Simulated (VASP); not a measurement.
# RbBr: screened Coulomb integrals of an active space by constrained RPA

RbBr, molecule in box, 2 atoms in the cell.

| Functional | Screened Coulomb integral, mean over all pairs of target states (eV) | Bare Coulomb integral, mean over all pairs (eV) | Time (s) |
|---|---|---|---|
| LDA | 3.99 | 8.50 | 31 |
| PBE | 3.81 | 8.47 | 39 |
| r2SCAN | 4.97 | 8.50 | 81 |
| PBE0 | 5.56 | 8.46 | 54 |
| HSE06 | 5.01 | 8.46 | 94 |

Limits: states of equal energy are mixed arbitrarily, so only means over all pairs are fixed, not single integrals; state 3 reaches far out, so the box's size bears on the integrals with it; the molecule sits in a small periodic box, and no larger one was tried.

## Input of the first row

INCAR.step1:
```
ENCUT = 350 ; PREC = Accurate
ISMEAR = -1 ; SIGMA = 0.02
LASPH = True ; EDIFF = 1E-7
GGA = CA ; ALGO = Normal
NELM = 150 ; LWAVE = True
LCHARG = False
```

INCAR.step2, as INCAR.step1 but for:
```
- ALGO = Normal
- NELM = 150
+ ALGO = Exact
+ NELM = 1
+ NBANDS = 128
+ LOPTICS = True
```

INCAR.step3:
```
ENCUT = 350 ; PREC = Accurate
ISMEAR = -1 ; SIGMA = 0.02
LASPH = True ; GGA = CA
ALGO = CRPA ; NBANDS = 128
ENCUTGW = 90 ; PRECFOCK = Fast
LOCALIZED_BASIS = BLOCH ; LWAVE = False
LCHARG = False ; NCRPA_BANDS = 7 8 9
NTARGET_STATES = 7 8 9
```

KPOINTS:
```
k-points
0
Gamma
  1 1 1
```

POSCAR:
```
RbBr
1.0
    5.0000000000      0.0000000000      0.0000000000
    0.0000000000      5.0000000000      0.0000000000
    0.0000000000      0.0000000000      7.9400000000
Br Rb
1 1
Direct
    0.5000000000      0.5000000000      0.3145627200
    0.5000000000      0.5000000000      0.6854372800
```

Commands (each step's output is kept before the next begins):
```
cat potpaw_LDA.64/Br_GW/POTCAR potpaw_LDA.64/Rb_sv_GW/POTCAR > POTCAR
cp INCAR.step1 INCAR
mpirun -np 4 vasp_std > vasp.out
cp INCAR.step2 INCAR
mpirun -np 4 vasp_std > vasp.out
cp INCAR.step3 INCAR
mpirun -np 4 vasp_std > vasp.out
```

Changes of the last row against the first:
```
(all steps)
- GGA = CA
+ GGA = PE
+ LHFCALC = True
+ HFSCREEN = 0.2
- cat potpaw_LDA.64/Br_GW/POTCAR potpaw_LDA.64/Rb_sv_GW/POTCAR > POTCAR
+ cat potpaw_PBE.64/Br_GW/POTCAR potpaw_PBE.64/Rb_sv_GW/POTCAR > POTCAR
```

VASP 6.6.1 took 31 s on 4 cores (Intel Xeon Platinum 8488C (Sapphire Rapids)), a shared host.
